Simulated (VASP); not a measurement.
Given:

```
CeO2
1.0
    0.00000     2.71741     2.71741
    2.71741     0.00000     2.71741
    2.71741     2.71741     0.00000
Ce O
1 2
Direct
  0.00000   0.00000   0.00000
  0.25000   0.25000   0.25000
  0.75000   0.75000   0.75000
```

Level of theory: r2SCAN meta-GGA, VASP's PBE PAW potentials (set 64) (plane waves; VASP 6.6.1). Settings: 600 eV cut-off, 10×10×10 Γ-centred mesh, Gaussian smearing of 0.050 eV, potentials Ce O.

Each row applies one change to this cell, which was relaxed at other settings and keeps the small stress of the first row; at a fixed cut-off the stress holds a Pulay part, so it need not integrate to ΔE exactly. Stress is in GPa, positive when the cell is compressed; gaps are those on the k-mesh, and 0.00 means metallic.

| change | ΔE (meV/atom) | σxx | σyy | σzz | largest shear component, with its sign (GPa) | largest force (eV/Å) | gap (eV) |
|---|---|---|---|---|---|---|---|
| none | 0.0 | 0.05 | 0.05 | 0.05 | 0.00 | 0.000 | 2.19 |
| uniaxial strain of +0.5 % along z | 0.2 | -0.46 | -0.46 | -1.74 | 0.00 | 0.000 | 2.18 |
| uniaxial strain of -0.5 % along z | 0.6 | 0.59 | 0.59 | 1.89 | 0.00 | 0.000 | 2.21 |
| uniaxial strain of +1.0 % along z | 1.1 | -0.97 | -0.97 | -3.50 | 0.00 | 0.000 | 2.16 |
| uniaxial strain of -1.0 % along z | 1.9 | 1.15 | 1.15 | 3.75 | 0.00 | 0.000 | 2.22 |
| uniaxial strain of +1.5 % along z | 2.8 | -1.45 | -1.45 | -5.23 | 0.00 | 0.000 | 2.13 |
| uniaxial strain of -1.5 % along z | 4.0 | 1.74 | 1.74 | 5.67 | 0.00 | 0.000 | 2.23 |
| uniaxial strain of +2.0 % along z | 5.2 | -1.92 | -1.92 | -6.93 | 0.00 | 0.000 | 2.10 |
| uniaxial strain of -2.0 % along z | 7.0 | 2.35 | 2.35 | 7.62 | 0.00 | 0.000 | 2.23 |
| uniaxial strain of +2.5 % along z | 8.3 | -2.36 | -2.36 | -8.58 | 0.00 | 0.000 | 2.08 |
| uniaxial strain of -2.5 % along z | 10.7 | 2.97 | 2.97 | 9.61 | 0.00 | 0.000 | 2.24 |
| uniaxial strain of +3.0 % along z | 12.0 | -2.79 | -2.79 | -10.21 | 0.00 | 0.000 | 2.05 |
| uniaxial strain of -3.0 % along z | 15.3 | 3.61 | 3.61 | 11.63 | 0.00 | 0.000 | 2.24 |

Failed runs are left out, and for metals the shear rows, which the mesh's noise covers.

The compound is CeO2 in the fluorite structure. The run is not spin-polarised, so no magnetic state was tried.
